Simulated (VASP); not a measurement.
# TlCuO2 (P3m1) in VASP: notebook

The runs below take TlCuO2 through single point, relaxation of cell and atoms, with PBE.

Everything below comes from runs of VASP 6.6.1. Logs are shortened: lines on timing, memory, paths and dates and some standing lists are left out, and cuts for length are marked.

### Step 1. The cell of the first run

Symmetry: P3m1, No. 156, trigonal system. Conventional cell: a = 3.491 Å, b = 3.491 Å, c = 5.755 Å, α = 90.00°, β = 90.00°, γ = 120.00°. Within 2.7 Å of Cu (site symmetry 3m) lie 4 O at 2.05 Å. Tl (site symmetry 3m) has 4 O at 2.26 to 2.30 Å within 3.0 Å. Within 2.7 Å of O (site symmetry 3m) lie 1 Cu at 2.05 Å and 3 Tl at 2.26 Å. O (site symmetry 3m) has 3 Cu at 2.05 Å and 1 Tl at 2.30 Å within 2.7 Å.

### Step 2. Single point, PBE

Input file INCAR:

```
  PREC = Accurate
  ENCUT = 520
  EDIFF = 1E-7
  ISMEAR = -1
  SIGMA = 0.02
  LREAL = F
  LASPH = T
  NELM = 100
  ALGO = Normal
  ISIF = 2
  LWAVE = F
  LCHARG = F
  GGA = PE
  NBANDS = 26
```

Input file KPOINTS:

```
regular mesh
0
Gamma
  12 12 4
```

Input file POSCAR:

```
TlCuO2
1.0
    3.4907573114      0.0000000000      0.0000000000
   -1.7453786557      3.0230845101      0.0000000000
    0.0000000000      0.0000000000      5.7546028057
Cu Tl O
1 1 2
Direct
    0.3333333333      0.6666666667     -0.0187754342
    0.6666666667      0.3333333333      0.5164091873
    0.3333333333      0.6666666667      0.3368123566
    0.6666666667      0.3333333333      0.9155538903
```

Potentials or basis: VASP PAW PBE potentials, release 64 (Cu, Tl_d, O).

The run is started by

```
$ cat potpaw_PBE.64/Cu/POTCAR potpaw_PBE.64/Tl_d/POTCAR potpaw_PBE.64/O/POTCAR > POTCAR
$ mpirun -np 1 vasp_std > vasp.out
```

OUTCAR:

```text
PREC = Accurate
   ENCUT = 520
   EDIFF = 1E-7
   ISMEAR = -1
   LREAL = F
   LASPH = T
   NELM = 100
   ISIF = 2
   GGA = PE

 ion  position               nearest neighbor table
   1  0.333  0.667  0.981-   3 2.05   4 2.05   4 2.05   4 2.05   2 3.35   2 3.35   2 3.35
   2  0.667  0.333  0.516-   3 2.26   3 2.26   3 2.26   4 2.30   1 3.35   1 3.35   1 3.35
   3  0.333  0.667  0.337-   1 2.05   2 2.26   2 2.26   2 2.26
   4  0.667  0.333  0.916-   1 2.05   1 2.05   1 2.05   2 2.30

  LATTYP: Found a hexagonal cell.
 ALAT       =     3.4907573114
 C/A-ratio  =     1.6485256041

  Lattice vectors:

 A1 = (   3.4907573114,   0.0000000000,   0.0000000000)
 A2 = (  -1.7453786557,   3.0230845101,   0.0000000000)
 A3 = (   0.0000000000,   0.0000000000,   5.7546028057)

Analysis of symmetry for initial positions (statically):
=====================================================================
 Subroutine PRICEL returns:
 Original cell was already a primitive cell.

 Routine SETGRP: Setting up the symmetry group for a
 hexagonal supercell.

 Subroutine GETGRP returns: Found  6 space group operations
 (whereof  6 operations were pure point group operations)
 out of a pool of 24 trial point group operations.

The static configuration has the point symmetry C_3v.

Analysis of symmetry for dynamics (positions and initial velocities):
=====================================================================
 Subroutine PRICEL returns:
 Original cell was already a primitive cell.

 Routine SETGRP: Setting up the symmetry group for a
 hexagonal supercell.

 Subroutine GETGRP returns: Found  6 space group operations
 (whereof  6 operations were pure point group operations)
 out of a pool of 24 trial point group operations.

The dynamic configuration has the point symmetry C_3v.

 Subroutine INISYM returns: Found  6 space group operations
 (whereof  6 operations are pure point group operations),
 and found     1 'primitive' translations

----------------------------------------------------------------------------------------

                                     Primitive cell

  volume of cell :      60.7275

  direct lattice vectors                    reciprocal lattice vectors
     3.490757311  0.000000000  0.000000000     0.286470789  0.165393987  0.000000000
    -1.745378656  3.023084510  0.000000000     0.000000000  0.330787974  0.000000000
[... 83 lines left out ...]
   ISPIN  =      1    spin polarized calculation?
   LNONCOLLINEAR =      F non collinear calculations
   LSORBIT =      F    spin-orbit coupling
   LASPH  =      T    aspherical Exc in radial PAW
   ENCUT  =  520.0 eV  38.22 Ry    6.18 a.u.   6.49  6.49 10.70*2*pi/ulx,y,z
   NELM   =    100;   NELMIN=  2; NELMDL= -5     # of ELM steps
   EDIFF  = 0.1E-06   stopping-criterion for ELM
   LREAL  =      F    real-space projection
   EDIFFG = 0.1E-05   stopping-criterion for IOM
   NSW    =      0    number of steps for IOM
   IBRION =     -1    ionic relax: 0-MD 1-quasi-New 2-CG
   NFREE  =      0    steps in history (QN), initial steepest desc. (CG)
   ISIF   =      2    stress and relaxation
   ISYM   =      2    0-nonsym 1-usesym 2-fastsym
   POTIM  = 0.5000    time-step for ionic-motion
   TEBEG  =    0.0;   TEEND  =   0.0 temperature during run
   PSTRESS=    0.0 pullay stress
   NELECT =      36.0000    total number of electrons
   NUPDOWN=      -1.0000    fix difference up-down
   EMIN   =  10.00;   EMAX   =-10.00  energy-range for DOS
   EFERMI =   0.00;   METHOD = LEGACY
   ISMEAR =    -1;   SIGMA  =   0.02  broadening in eV -4-tet -1-fermi 0-gaus
   EFERMI_NEDOS =   21; number of points for ismear=-14 and -15
   IALGO  =     38    algorithm
   IMIX   =      4    mixing-type and parameters
     AMIX     =   0.40;   BMIX     =  1.00
     AMIX_MAG =   1.60;   BMIX_MAG =  1.00
  volume/ion in A,a.u.               =      15.18       102.45
  Fermi-wavevector in a.u.,A,eV,Ry     =   1.375247  2.598839 25.732741  1.891303
  Thomas-Fermi vector in A             =   2.500600
   LORBIT       =      0    0 simple, 1 ext, 2 COOP (PROOUT), +10 PAW based schemes
   GGA     = PE    functional components
   LHFCALC =     F    Hartree Fock is set to
   AEXX    =    0.0000 exact exchange contribution
   IVDW    =     0    specifies the selected vdW correction
   LEPSILON=     F    determine dielectric tensor
   LRPA    =     F    only Hartree local field effects (RPA)
 non-spin polarized calculation
  energy-cutoff  :      520.00
  volume of cell :       60.73
 maximum number of plane-waves:      1665
 NGX is ok and might be reduce to    28
   NGX = 13   NGY = 13   NGZ = 21

 number of electron      35.9999994 magnetization

 Free energy of the ion-electron system (eV)
  ---------------------------------------------------
  ext. energy  EPLUGINS =         0.00000000
  ---------------------------------------------------
  free energy    TOTEN  =       -17.61834216 eV

  energy without entropy =      -17.61354240  energy(sigma->0) =      -17.61594228

 E-fermi :   4.8566     XC(G=0): -10.4167

 val. band max:        4.8551035204   @ k =   0.1667   0.0000   0.2500
 cond. band min:       4.8727306962   @ k =   0.0000   0.1667   0.2500
 fundamental gap:      0.0176271758
 Fermi energy:         4.8565601944

 k-point     1 :       0.0000    0.0000    0.0000
  band No.  band energies     occupation
      1     -14.0943      2.00000
      2     -13.3388      2.00000
      3      -6.7849      2.00000
      4      -6.7849      2.00000
      5      -6.5326      2.00000
      6      -6.2842      2.00000
[... 685 lines left out ...]
     25      15.6135      0.00000
     26      17.1994      0.00000

 [... further k-points ...]
[... 5 lines left out ...]
  --------------------------------------------------------------------------------------
  -------------------------------------------------------------------------------------
  Total        0.0872069      0.0872069      0.0489450      0.0000000      0.0000000      0.0000000
  in kB        2.3007843      2.3007843      1.2913203      0.0000000      0.0000000      0.0000000
  external PRESSURE =       1.9642963 kB  Pullay stress =       0.0000000 kB

 VOLUME and BASIS-vectors are now :
 -----------------------------------------------------------------------------
  energy-cutoff  :      520.00
  volume of cell :       60.73
      direct lattice vectors                 reciprocal lattice vectors
     3.490757311  0.000000000  0.000000000     0.286470789  0.165393987  0.000000000
    -1.745378656  3.023084510  0.000000000     0.000000000  0.330787974  0.000000000
     0.000000000  0.000000000  5.754602806     0.000000000  0.000000000  0.173773940

 POSITION                                       TOTAL-FORCE (eV/Angst)
 -----------------------------------------------------------------------------------
     -0.00000      2.01539      5.64656         0.000000      0.000000      0.000949
      1.74538      1.00769      2.97173         0.000000      0.000000      0.006525
     -0.00000      2.01539      1.93822        -0.000000      0.000000      0.017270
      1.74538      1.00769      5.26865         0.000000      0.000000     -0.024744
 -----------------------------------------------------------------------------------
    total drift:                                0.000001     -0.000000      0.000661

  FREE ENERGIE OF THE ION-ELECTRON SYSTEM (eV)
  ---------------------------------------------------
  free  energy   TOTEN  =       -17.6183421631 eV

  energy  without entropy=      -17.6135423969  energy(sigma->0) =      -17.61594228
```

stdout:

```text
POSCAR found type information on POSCAR CuTlO
 POSCAR found :  3 types and       4 ions
 scaLAPACK will be used
 LDA part: xc-table for (Slater+PW92), standard interpolation
 POSCAR, INCAR and KPOINTS ok, starting setup
 FFT: planning ... GRIDC
 FFT: planning ... GRID_SOFT
 FFT: planning ... GRID
 WAVECAR not read
 entering main loop
```

It took 66 s on 1 thread of Intel Xeon 6975P-C (Granite Rapids), shared host; peak memory 0.25 GiB.

Results:

```
Free energy            : -17.6183 eV
Pressure               : 0.2 GPa
Largest force          : 0.025 eV/Å
Band gap on the k mesh : zero (bands 18 and 19 overlap by 0.37 eV)
```

Forces in eV/Å, atoms in the order of the input:
```
Cu   0.000  0.000  0.001
Tl   0.000  0.000  0.007
O    0.000  0.000  0.017
O    0.000  0.000 -0.025
```

Stress tensor (GPa, compression positive):
```
0.23 0.00 0.00
0.00 0.23 0.00
0.00 0.00 0.13
```

Caveat: spin-orbit coupling is left out, which moves the levels of the heavy elements; semilocal functionals often make such compounds metallic where correlation or magnetic order opens a gap, which also shifts bond lengths.

(Continued in part 2 of 2.)
